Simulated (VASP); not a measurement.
Method: PBE GGA, VASP's PBE PAW potentials (set 64) (plane waves; VASP).

Input for VASP

**POSCAR**
```
Ge62Sb
1
   11.5673955216     0.0000000000     0.0000000000
    0.0000000000    11.5673955216     0.0000000000
    0.0000000000     0.0000000000    11.5673955216
Ge Sb
62 1
Direct
  0.4981554545   0.0013123888   0.0009540327
  0.6258426624   0.1266962186   0.1267830626
  0.7494108238   0.2507244592   0.0005778590
  0.8727824855   0.3744306843   0.1272319473
  0.7494423360   0.0002153317   0.2504632248
  0.8726897035   0.1270292990   0.3740653079
  0.0001147266   0.9997137129   0.9994984306
  0.1237701732   0.1250453403   0.1248007290
  0.2499498436   0.2483085018   0.0006029740
  0.3770484721   0.3749865423   0.1258943576
  0.5007068958   0.4992915908   0.0002069158
  0.6246661776   0.6228998368   0.1262202154
  0.7515741811   0.7496151881   0.0006915958
  0.8751167794   0.8756986470   0.1246880290
  0.2498636188   0.0010198223   0.2482629017
  0.3770272613   0.1259410957   0.3751903119
  0.5044770875   0.2552657275   0.2553932489
  0.7435220794   0.4950970808   0.2562591197
  0.8735803626   0.6227826911   0.3751270531
  0.5006143952   0.9999920328   0.4993328410
  0.6246660373   0.1262850766   0.6224959633
  0.7432682980   0.2562428131   0.4942937089
  0.8734218036   0.3749929411   0.6222527766
  0.7515297888   0.0012189284   0.7496742638
  0.8749813035   0.1251003444   0.8758567036
  0.9984473108   0.5017458517   0.0012182264
  0.1252085727   0.6249637081   0.1247698124
  0.2492923682   0.7505932614   0.9999773631
  0.3747575901   0.8748906630   0.1247347896
  0.9993560040   0.2507389025   0.2506935859
  0.1255455530   0.3744861861   0.3744792434
  0.2492011212   0.4994447291   0.2492136750
  0.3719964031   0.6279713017   0.3705678599
  0.5002752364   0.7510613808   0.2492960551
  0.6255276188   0.8744700450   0.3744850605
  0.9984708104   0.0014955552   0.5016766291
  0.1252301788   0.1249614392   0.6248978458
  0.2492454956   0.2494477369   0.4994929913
  0.3721643001   0.3709146190   0.6277897533
  0.6291144479   0.6278613250   0.6276275978
  0.7506701724   0.7509704873   0.4995493931
  0.8750598300   0.8748439154   0.6250809882
  0.2492050751   0.9999845106   0.7504097648
  0.3747835527   0.1248667749   0.8743495304
  0.5004923385   0.2494420498   0.7507013582
  0.6255139161   0.3744396920   0.8745301111
  0.7504759026   0.4993311216   0.7505258031
  0.8749671975   0.6248694945   0.8743162687
  0.9989675976   0.7496426017   0.2483133939
  0.1239259002   0.8757978740   0.3746206356
  0.9996500265   0.4992508081   0.4991529151
  0.1232062923   0.6245418116   0.6246081852
  0.2483962353   0.7512044688   0.5029787116
  0.3751297955   0.8764072363   0.6246200326
  0.9987182590   0.2484176142   0.7493748329
  0.1238625632   0.3746539944   0.8755716623
  0.2484822432   0.5030588283   0.7513547021
  0.3751922528   0.6245857618   0.8766166201
  0.4967401648   0.7511651870   0.7512674120
  0.6252764030   0.8757446213   0.8755346963
  0.9998874704   0.7506190863   0.7505367169
  0.1250946093   0.8748125454   0.8747654555
  0.5195714397   0.4804955148   0.4802227479
```

INCAR:
```
ALGO=Fast
EDIFF=1E-6
ENCUT=400
GGA=PE
ISMEAR=0
ISPIN=2
ISYM=0
LASPH=T
LCHARG=F
LHYPERFINE=T
LMAXMIX=4
LORBIT=11
LREAL=Auto
LWAVE=F
MAGMOM=63*0.0317
NELECT=254.0
NELM=100
NELMIN=4
NUPDOWN=2
PREC=Normal
SIGMA=0.05
SYSTEM=Ge62Sb
```

File KPOINTS:
```
Automatic
0
gamma
 1 1 1
```

POTCAR, in this order: Ge Sb (PBE.64 set). Program: vasp_gam. Read from the step before: WAVECAR.

What VASP printed:

OUTCAR:
```
 ion  position               nearest neighbor table
   1  0.498  0.001  0.001-  44 2.49  29 2.50  60 2.53   2 2.53
   2  0.626  0.127  0.127-   5 2.50   3 2.50  17 2.53   1 2.53
   3  0.749  0.251  0.001-  46 2.50   4 2.50   2 2.50  25 2.51
   4  0.873  0.374  0.127-  30 2.50   3 2.50  26 2.53  18 2.53
   5  0.749  0.000  0.250-  35 2.50   6 2.50   2 2.50  14 2.51
   6  0.873  0.127  0.374-   5 2.50  30 2.50  36 2.53  22 2.53
   7  0.000  1.000  0.999-  25 2.50  14 2.50   8 2.50  62 2.50
   8  0.124  0.125  0.125-  15 2.50   9 2.50   7 2.50  30 2.51
   9  0.250  0.248  0.001-   8 2.50  44 2.50  56 2.52  10 2.53
  10  0.377  0.375  0.126-  11 2.50  32 2.51  17 2.52   9 2.53
  11  0.501  0.499  0.000-  12 2.50  10 2.50  58 2.50  46 2.51
  12  0.625  0.623  0.126-  11 2.50  34 2.51  18 2.52  13 2.53
  13  0.752  0.750  0.001-  14 2.50  48 2.50  60 2.52  12 2.53
  14  0.875  0.876  0.125-  49 2.49  13 2.50   7 2.50   5 2.51
  15  0.250  0.001  0.248-   8 2.50  29 2.50  50 2.52  16 2.53
  16  0.377  0.126  0.375-  20 2.50  38 2.51  17 2.52  15 2.53
  17  0.504  0.255  0.255-  16 2.52  10 2.52   2 2.53
  18  0.744  0.495  0.256-  19 2.52  12 2.52   4 2.53
  19  0.874  0.623  0.375-  51 2.50  41 2.51  18 2.52  49 2.53
  20  0.501  1.000  0.499-  21 2.49  16 2.50  54 2.50  35 2.51
  21  0.625  0.126  0.622-  20 2.49  45 2.51  22 2.52  24 2.53
  22  0.743  0.256  0.494-  21 2.52  23 2.52   6 2.53
  23  0.873  0.375  0.622-  51 2.50  47 2.51  22 2.52  55 2.53
  24  0.752  0.001  0.750-  25 2.49  42 2.50  60 2.52  21 2.53
  25  0.875  0.125  0.876-  24 2.49  55 2.49   7 2.50   3 2.51
  26  0.998  0.502  0.001-  48 2.49  27 2.49  56 2.53   4 2.53
  27  0.125  0.625  0.125-  26 2.49  32 2.50  49 2.50  28 2.50
  28  0.249  0.751  1.000-  62 2.50  27 2.50  29 2.50  58 2.51
  29  0.375  0.875  0.125-   1 2.50  34 2.50  28 2.50  15 2.50
  30  0.999  0.251  0.251-  31 2.50   4 2.50   6 2.50   8 2.51
  31  0.126  0.374  0.374-  30 2.50  38 2.50  32 2.50  51 2.51
  32  0.249  0.499  0.249-  33 2.49  31 2.50  27 2.50  10 2.51
  33  0.372  0.628  0.371-  34 2.49  32 2.49  53 2.53  63 2.73
  34  0.500  0.751  0.249-  33 2.49  35 2.50  29 2.50  12 2.51
  35  0.626  0.874  0.374-   5 2.50  41 2.50  34 2.50  20 2.51
  36  0.998  0.001  0.502-  37 2.49  42 2.49  50 2.53   6 2.53
  37  0.125  0.125  0.625-  36 2.49  38 2.50  55 2.50  43 2.50
  38  0.249  0.249  0.499-  39 2.49  31 2.50  37 2.50  16 2.51
  39  0.372  0.371  0.628-  38 2.49  45 2.49  57 2.54  63 2.73
  40  0.629  0.628  0.628-  41 2.49  47 2.49  59 2.53  63 2.72
  41  0.751  0.751  0.500-  40 2.49  35 2.50  42 2.50  19 2.51
  42  0.875  0.875  0.625-  36 2.49  41 2.50  61 2.50  24 2.50
  43  0.249  1.000  0.750-  62 2.50  44 2.50  37 2.50  54 2.51
  44  0.375  0.125  0.874-   1 2.49  45 2.50  43 2.50   9 2.50
  45  0.500  0.249  0.751-  39 2.49  46 2.50  44 2.50  21 2.51
  46  0.626  0.374  0.875-   3 2.50  45 2.50  47 2.50  11 2.51
  47  0.750  0.499  0.751-  40 2.49  48 2.50  46 2.50  23 2.51
  48  0.875  0.625  0.874-  26 2.49  47 2.50  61 2.50  13 2.50
  49  0.999  0.750  0.248-  14 2.49  27 2.50  50 2.52  19 2.53
  50  0.124  0.876  0.375-  49 2.52  53 2.52  15 2.52  36 2.53
  51  1.000  0.499  0.499-  23 2.50  19 2.50  52 2.50  31 2.51
  52  0.123  0.625  0.625-  53 2.49  57 2.49  51 2.50  61 2.51
  53  0.248  0.751  0.503-  52 2.49  54 2.50  50 2.52  33 2.53
  54  0.375  0.876  0.625-  59 2.49  53 2.50  20 2.50  43 2.51
  55  0.999  0.248  0.749-  25 2.49  37 2.50  56 2.52  23 2.53
  56  0.124  0.375  0.876-  57 2.52   9 2.52  55 2.52  26 2.53
  57  0.248  0.503  0.751-  58 2.49  52 2.49  56 2.52  39 2.54
  58  0.375  0.625  0.877-  59 2.49  57 2.49  11 2.50  28 2.51
  59  0.497  0.751  0.751-  58 2.49  54 2.49  60 2.52  40 2.53
  60  0.625  0.876  0.876-  59 2.52  13 2.52  24 2.52   1 2.53
  61  1.000  0.751  0.751-  62 2.50  48 2.50  42 2.50  52 2.51
  62  0.125  0.875  0.875-  28 2.50  61 2.50  43 2.50   7 2.50
  63  0.520  0.480  0.480-  40 2.72  39 2.73  33 2.73
 Subroutine IBZKPT returns following result:
 Found      1 irreducible k-points:

 Following reciprocal coordinates:
            Coordinates               Weight
  0.000000  0.000000  0.000000      1.000000
   k-points           NKPTS =      1   k-points in BZ     NKDIM =      1   number of bands    NBANDS=    160
   number of dos      NEDOS =    301   number of ions     NIONS =     63
   total plane-waves  NPLWV = 216000
   dimension x,y,z NGX =    60 NGY =   60 NGZ =   60
   dimension x,y,z NGXF=   120 NGYF=  120 NGZF=  120
...
```

OSZICAR:
```
       N       E                     dE             d eps       ncg     rms          rms(c)
DAV:   1    -0.270592662268E+03   -0.27059E+03   -0.23315E-05   816   0.922E-03    0.354E-03
RMM:   2    -0.270592661424E+03    0.84400E-06   -0.45090E-06   548   0.332E-03    0.164E-03
RMM:   3    -0.270592661403E+03    0.21215E-07   -0.97579E-07   410   0.153E-03    0.112E-03
RMM:   4    -0.270592661394E+03    0.90049E-08   -0.30497E-07   275   0.762E-04
   1 F= -.27059266E+03 E0= -.27057533E+03  d E =-.346536E-01  mag=     2.0000
```

OUTCAR:
```
------------------------ aborting loop because EDIFF is reached ----------------------------------------
  FORCE on cell =-STRESS in cart. coord.  units (eV):
  Direction    XX          YY          ZZ          XY          YZ          ZX
  --------------------------------------------------------------------------------------
  Total       25.0458207     25.0607872     25.0503568      0.7578946     -0.7126896      0.7540621
  in kB       25.9262135     25.9417061     25.9309090      0.7845355     -0.7377416      0.7805684
  external PRESSURE =      25.9329429 kB  Pullay stress =       0.0000000 kB
  volume of cell :     1547.77
      direct lattice vectors                 reciprocal lattice vectors
    11.567395522  0.000000000  0.000000000     0.086449884  0.000000000  0.000000000
     0.000000000 11.567395522  0.000000000     0.000000000  0.086449884  0.000000000
     0.000000000  0.000000000 11.567395522     0.000000000  0.000000000  0.086449884
 POSITION                                       TOTAL-FORCE (eV/Angst)
 -----------------------------------------------------------------------------------
      5.76236      0.01518      0.01104        -0.001815     -0.002670      0.005578
      7.23937      1.46555      1.46655        -0.005730      0.002756     -0.001538
      8.66873      2.90023      0.00668        -0.005856      0.004368      0.018605
     10.09582      4.33119      1.47174        -0.004848      0.005304      0.000421
      8.66910      0.00249      2.89721        -0.007219      0.014573      0.004465
     10.09475      1.46940      4.32696         0.003883      0.002500      0.000034
      0.00133     11.56408     11.56159         0.007748     -0.008759     -0.004713
      1.43170      1.44645      1.44362         0.000878      0.005054      0.005691
      2.89127      2.87228      0.00697         0.000024      0.000931     -0.000152
      4.36147      4.33762      1.45627         0.009579     -0.002601     -0.004490
      5.79187      5.77550      0.00239        -0.001762     -0.001380     -0.002133
      7.22576      7.20533      1.46004        -0.000254     -0.004518     -0.005771
      8.69376      8.67110      0.00800        -0.005835      0.001741     -0.000081
     10.12282     10.12955      1.44232        -0.013115     -0.006227      0.007422
      2.89027      0.01180      2.87176         0.004941     -0.004380      0.003969
      4.36122      1.45681      4.33997         0.006676     -0.004589     -0.002411
      5.83549      2.95276      2.95423         0.011931      0.015966      0.017223
      8.60061      5.72698      2.96425        -0.003298     -0.007261      0.004180
     10.10505      7.20397      4.33924         0.007422     -0.004308     -0.004390
      5.79080     11.56730      5.77598        -0.001026      0.003383     -0.003759
      7.22576      1.46079      7.20066         0.001443     -0.005565     -0.000592
      8.59768      2.96406      5.71769        -0.000506      0.004470      0.000395
     10.10322      4.33769      7.19784        -0.000120      0.000503     -0.003875
      8.69324      0.01410      8.67178        -0.009299     -0.004318     -0.003783
     10.12125      1.44709     10.13138        -0.010068      0.007085     -0.005091
     11.54943      5.80389      0.01409         0.005225     -0.001162     -0.001619
      1.44834      7.22920      1.44326        -0.001563      0.005757     -0.003953
      2.88366      8.68241     11.56713         0.001027      0.004714      0.004585
      4.33497     10.12021      1.44286        -0.004083     -0.000733     -0.005330
     11.55995      2.90040      2.89987        -0.013084      0.003996      0.004313
      1.45224      4.33183      4.33175        -0.008806      0.002360     -0.004650
      2.88261      5.77727      2.88275        -0.005404     -0.003596     -0.006543
      4.30303      7.26399      4.28651         0.000961     -0.007597     -0.008226
      5.78688      8.68782      2.88371         0.005757      0.003655     -0.006938
      7.23573     10.11534      4.33182        -0.005263      0.006262     -0.004624
     11.54971      0.01730      5.80309         0.002075     -0.002475     -0.003208
      1.44859      1.44548      7.22844        -0.004891     -0.006756      0.007082
      2.88312      2.88546      5.77783        -0.001453     -0.007466     -0.001132
      4.30497      4.29052      7.26189        -0.003202     -0.009143      0.002861
      7.27722      7.26272      7.26002         0.011566     -0.000045      0.004901
      8.68330      8.68677      5.77849         0.003166     -0.001864     -0.002001
     10.12216     10.11967      7.23056         0.006357      0.003948      0.007031
      2.88265     11.56722      8.68029         0.000728     -0.002888     -0.001377
      4.33527      1.44438     10.11395        -0.004844     -0.004895      0.003447
      5.78939      2.88539      8.68366         0.000541     -0.005521      0.003620
      7.23557      4.33129     10.11604        -0.001320      0.001515      0.001606
      8.68105      5.77596      8.68163         0.005505     -0.000765     -0.000049
     10.12109      7.22811     10.11356         0.006357      0.008459      0.008652
     11.55545      8.67141      2.87234        -0.000504     -0.002078      0.002537
      1.43350     10.13070      4.33339         0.004190     -0.003590      0.006401
     11.56335      5.77503      5.77390        -0.001290     -0.001041     -0.001737
      1.42518      7.22432      7.22509         0.002003      0.007219      0.006661
      2.87330      8.68948      5.81815         0.006393      0.002894     -0.000211
      4.33927     10.13775      7.22523        -0.007081     -0.002772      0.003724
     11.55257      2.87354      8.66832         0.003239      0.009690     -0.000537
      1.43277      4.33377     10.12808        -0.000464      0.003078     -0.003440
      2.87429      5.81908      8.69122         0.007024     -0.000368     -0.008752
      4.34000      7.22483     10.14017        -0.003330      0.005196     -0.003268
      5.74599      8.68902      8.69021         0.004940     -0.002936     -0.006650
      7.23282     10.13008     10.12766        -0.004228     -0.003247     -0.002667
     11.56609      8.68271      8.68176         0.002246      0.000716     -0.001159
      1.44702     10.11930     10.11876         0.003095     -0.003958     -0.004681
      6.01009      5.55808      5.55493         0.004643     -0.006621     -0.009873
 -----------------------------------------------------------------------------------
    total drift:                               -0.044393      0.035891      0.022664
  FREE ENERGIE OF THE ION-ELECTRON SYSTEM (eV)
  ---------------------------------------------------
  free  energy   TOTEN  =      -270.5926613938 eV

  energy  without entropy=     -270.5580077458  energy(sigma->0) =     -270.57533457

 total charge

# of ion       s       p       d       tot
------------------------------------------
    1        1.135   1.199   0.052   2.386
    2        1.149   1.196   0.050   2.396
    3        1.152   1.211   0.052   2.416
    4        1.150   1.195   0.050   2.395
    5        1.152   1.211   0.052   2.416
    6        1.149   1.196   0.050   2.395
    7        1.147   1.206   0.053   2.406
    8        1.146   1.211   0.052   2.409
    9        1.146   1.190   0.052   2.388
   10        1.150   1.195   0.050   2.395
   11        1.146   1.213   0.053   2.412
   12        1.150   1.195   0.050   2.395
   13        1.146   1.190   0.052   2.387
   14        1.146   1.211   0.052   2.410
   15        1.146   1.190   0.052   2.388
   16        1.150   1.195   0.050   2.395
   17        1.206   1.060   0.038   2.305
   18        1.207   1.058   0.038   2.304
   19        1.150   1.195   0.050   2.395
   20        1.146   1.214   0.053   2.413
   21        1.150   1.195   0.050   2.395
...
```
(Selected blocks of OUTCAR.)

OUTCAR:
```
 val. band max:        3.2019760774   @ k =   0.0000   0.0000   0.0000

 cond. band min:       3.2350871105   @ k =   0.0000   0.0000   0.0000


 Fermi energy:         3.2291368209

 spin component 1

 k-point     1 :       0.0000    0.0000    0.0000
  band No.  band energies     occupation
      1      -9.0338      1.00000
      2      -8.1177      1.00000
      3      -8.1070      1.00000
      4      -8.1065      1.00000
      5      -8.1005      1.00000
      6      -8.1002      1.00000
      7      -7.9944      1.00000
      8      -7.3580      1.00000
      9      -7.3250      1.00000
     10      -7.3240      1.00000
     11      -7.3026      1.00000
     12      -7.2942      1.00000
     13      -7.2937      1.00000
     14      -7.2920      1.00000
     15      -7.2910      1.00000
     16      -7.2870      1.00000
     17      -7.2648      1.00000
     18      -7.2638      1.00000
     19      -7.2149      1.00000
     20      -7.1369      1.00000
     21      -7.0713      1.00000
     22      -7.0701      1.00000
     23      -6.5632      1.00000
     24      -5.4634      1.00000
     25      -5.4398      1.00000
     26      -5.4392      1.00000
     27      -5.4377      1.00000
     28      -5.4219      1.00000
     29      -5.4218      1.00000
     30      -5.4053      1.00000
     31      -5.3760      1.00000
     32      -5.3754      1.00000
     33      -5.3540      1.00000
     34      -5.3164      1.00000
     35      -5.3078      1.00000
     36      -5.3076      1.00000
     37      -5.2983      1.00000
     38      -5.2977      1.00000
     39      -5.1977      1.00000
     40      -5.1964      1.00000
     41      -4.4682      1.00000
     42      -4.0739      1.00000
     43      -4.0646      1.00000
     44      -4.0642      1.00000
     45      -3.8789      1.00000
     46      -3.2301      1.00000
     47      -3.1965      1.00000
     48      -3.1963      1.00000
     49      -3.1879      1.00000
...
```

The cell is charged, with a uniform compensating background.  The supercell is sampled at Γ alone, which is coarse: total energies, pressure and levels can be off, energies of defects by several tenths of an eV. Unless said otherwise, spin-orbit coupling is left out, though it shifts the bands of the heavy elements here.

The cell is a supercell with a defect, built from Ge (diamond): Sb_Ge-vac_Ge, charge -1. NUPDOWN=2 holds it in a triplet, so the moment of 2 is imposed, not found. The number of electrons is even, and a singlet may lie lower. The spin is spread over the whole cell instead of sitting at the defect.
